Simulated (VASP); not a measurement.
Output of a VASP run:

OSZICAR:
```
       N       E                     dE             d eps       ncg     rms          rms(c)
DAV:   1     0.148266940867E+03    0.14827E+03   -0.10189E+04  3120   0.159E+03
DAV:   2    -0.162257986146E+02   -0.16449E+03   -0.15915E+03  3385   0.426E+02
DAV:   3    -0.235479952851E+02   -0.73222E+01   -0.72517E+01  3391   0.926E+01
DAV:   4    -0.236459833146E+02   -0.97988E-01   -0.97808E-01  3575   0.104E+01
DAV:   5    -0.236471786938E+02   -0.11954E-02   -0.11952E-02  3446   0.102E+00    0.326E+01
DAV:   6    -0.193690038015E+02    0.42782E+01   -0.30873E+01  3940   0.734E+01    0.929E+00
DAV:   7    -0.185219336741E+02    0.84707E+00   -0.70786E+00  3585   0.351E+01    0.106E+01
DAV:   8    -0.184336004323E+02    0.88333E-01   -0.81029E-01  3337   0.139E+01    0.164E+00
DAV:   9    -0.183998919826E+02    0.33708E-01   -0.92810E-02  3693   0.469E+00    0.295E-01
DAV:  10    -0.183997234495E+02    0.16853E-03   -0.56326E-03  3260   0.923E-01    0.273E-01
DAV:  11    -0.183995856987E+02    0.13775E-03   -0.68343E-04  3195   0.360E-01    0.671E-02
DAV:  12    -0.183995963947E+02   -0.10696E-04   -0.15555E-04  3205   0.146E-01    0.763E-02
DAV:  13    -0.183995841789E+02    0.12216E-04   -0.49003E-05  3175   0.764E-02    0.398E-03
DAV:  14    -0.183995842801E+02   -0.10117E-06   -0.59320E-07  3395   0.935E-03    0.240E-03
DAV:  15    -0.183995842749E+02    0.52382E-08   -0.13440E-07  1795   0.559E-03
   1 F= -.18399584E+02 E0= -.18399206E+02  d E =-.113412E-02
```

OUTCAR:
```
------------------------ aborting loop because EDIFF is reached ----------------------------------------
  FORCE on cell =-STRESS in cart. coord.  units (eV):
  Direction    XX          YY          ZZ          XY          YZ          ZX
  --------------------------------------------------------------------------------------
  Total        2.1825767      2.1825767      2.1825767      0.0000000      0.0000000      0.0000000
  in kB      209.7061754    209.7061754    209.7061754      0.0000000      0.0000000      0.0000000
  external PRESSURE =     209.7061754 kB  Pullay stress =       0.0000000 kB
  volume of cell :       16.68
      direct lattice vectors                 reciprocal lattice vectors
     0.000000000  2.027743245  2.027743245    -0.246579542  0.246579542  0.246579542
     2.027743245  0.000000000  2.027743245     0.246579542 -0.246579542  0.246579542
     2.027743245  2.027743245  0.000000000     0.246579542  0.246579542 -0.246579542
  FREE ENERGIE OF THE ION-ELECTRON SYSTEM (eV)
  ---------------------------------------------------
  free  energy   TOTEN  =       -18.3995842749 eV

  energy  without entropy=      -18.3984501568  energy(sigma->0) =      -18.39920624
```
(Selected blocks of OUTCAR.)

**POSCAR**
```
VN
1
    0.0000000000     2.0277432450     2.0277432450
    2.0277432450     0.0000000000     2.0277432450
    2.0277432450     2.0277432450     0.0000000000
V N
1 1
Direct
  0.0000000000   0.0000000000   0.0000000000
  0.5000000000   0.5000000000   0.5000000000
```

Problem. Reconstruct the remaining input files.

Solution. Several could match; the one computed here: the input of the run itself, revPBE GGA, plane waves, VASP's PBE PAW potentials (set 64).

File KPOINTS:
```
Automatic mesh
0
G
 15 15 15
0 0 0
```

INCAR:
```
SYSTEM=VN
PREC=Accurate; ENCUT=520; LREAL=.FALSE.
LASPH=.TRUE.
EDIFF=1E-7; NELM=100; ALGO=Normal
LMAXMIX=4
ISMEAR=1; SIGMA=0.1
GGA=RE
ISIF=2
LWAVE=.FALSE.; LCHARG=.FALSE.
```

POTCAR, in this order: V_sv N (PBE.64 set). Program: vasp_std.

The compound is VN in the rock salt structure, which distorts at low temperature. This cell is one point of a volume scan, at 0.94 of the reference volume. The run is not spin-polarised, so no magnetic state was tried. VASP warned that the highest band is occupied, so more bands are needed.
